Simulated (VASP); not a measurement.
These are PBE GGA with D4 dispersion, VASP's PBE PAW potentials (set 64) (plane waves; VASP 6.6.1) values and carry that method's errors.

VASP input:

File KPOINTS:
```
kpoints
0
Gamma
  6 6 6
0 0 0
```

POSCAR:
```
Li2Se
1.0
  0.0000000000   2.9681130858   2.9681130858
  2.9681130858   0.0000000000   2.9681130858
  2.9681130858   2.9681130858   0.0000000000
Li Se
2 1
direct
  0.2500000000   0.2500000000   0.2500000000
  0.7500000000   0.7500000000   0.7500000000
  0.0000000000   0.0000000000   0.0000000000
```

INCAR:
```
ALGO=Normal
EDIFF=1E-6
EDIFFG=-0.02
ENCUT=520
GGA=PE
IBRION=2
ISIF=3
ISMEAR=0
IVDW=13
LASPH=.TRUE.
LCHARG=.FALSE.
LMAXMIX=4
LREAL=.FALSE.
LWAVE=.FALSE.
NELM=100
NSW=60
PREC=Accurate
SIGMA=0.05
SYSTEM=Li2Se
```

POTCAR, in this order: Li_sv Se (PBE.64 set). Program: vasp_std.

What VASP printed:

File OSZICAR:
```
       N       E                     dE             d eps       ncg     rms          rms(c)
DAV:   1     0.351466267389E+02    0.35147E+02   -0.59040E+03   320   0.118E+03
DAV:   2    -0.519120322834E+01   -0.40338E+02   -0.39060E+02   398   0.178E+02
DAV:   3    -0.111246735444E+02   -0.59335E+01   -0.59174E+01   582   0.533E+01
DAV:   4    -0.113009156281E+02   -0.17624E+00   -0.17618E+00   464   0.115E+01
DAV:   5    -0.113037498523E+02   -0.28342E-02   -0.28341E-02   488   0.122E+00    0.276E+00
DAV:   6    -0.111308900538E+02    0.17286E+00   -0.30703E-01   344   0.246E+00    0.174E+00
DAV:   7    -0.111169793116E+02    0.13911E-01   -0.15767E-01   434   0.192E+00    0.736E-01
DAV:   8    -0.111242763106E+02   -0.72970E-02   -0.19693E-02   396   0.999E-01    0.201E-01
DAV:   9    -0.111243421485E+02   -0.65838E-04   -0.12063E-03   456   0.206E-01    0.101E-01
DAV:  10    -0.111246580865E+02   -0.31594E-03   -0.57852E-04   346   0.152E-01    0.410E-02
DAV:  11    -0.111246598094E+02   -0.17229E-05   -0.21665E-05   402   0.345E-02    0.130E-02
DAV:  12    -0.111246658081E+02   -0.59986E-05   -0.98348E-06   354   0.211E-02    0.500E-03
DAV:  13    -0.111246652508E+02    0.55731E-06   -0.40892E-07   316   0.613E-03
   1 F= -.11484246E+02 E0= -.11484246E+02  d E =-.114842E+02
```

### OUTCAR
```
------------------------ aborting loop because EDIFF is reached ----------------------------------------
  Edisp (eV):   -0.35958
  FORCE on cell =-STRESS in cart. coord.  units (eV):
  Direction    XX          YY          ZZ          XY          YZ          ZX
  --------------------------------------------------------------------------------------
  Total      -0.00254    -0.00254    -0.00254    -0.00000     0.00000    -0.00000
  in kB      -0.07771    -0.07771    -0.07771    -0.00000     0.00000    -0.00000
  external pressure =       -0.08 kB  Pullay stress =        0.00 kB
  volume of cell :       52.30
      direct lattice vectors                 reciprocal lattice vectors
     0.000000000  2.968113086  2.968113086    -0.168457193  0.168457193  0.168457193
     2.968113086  0.000000000  2.968113086     0.168457193 -0.168457193  0.168457193
     2.968113086  2.968113086  0.000000000     0.168457193  0.168457193 -0.168457193
 POSITION                                       TOTAL-FORCE (eV/Angst)
 -----------------------------------------------------------------------------------
      1.48406      1.48406      1.48406         0.000000     -0.000000      0.000000
      4.45217      4.45217      4.45217        -0.000000      0.000000     -0.000000
      0.00000      0.00000      0.00000        -0.000000      0.000000      0.000000
 -----------------------------------------------------------------------------------
    total drift:                                0.000000     -0.000000      0.000000
  FREE ENERGIE OF THE ION-ELECTRON SYSTEM (eV)
  ---------------------------------------------------
  free  energy   TOTEN  =       -11.4842464983 eV

  energy  without entropy=      -11.4842464983  energy(sigma->0) =      -11.48424650

 reached required accuracy - stopping structural energy minimisation
```
(Selected blocks of OUTCAR.)

The compound is Li2Se in the antifluorite structure. It was relaxed first. The start is the result of an earlier pass.
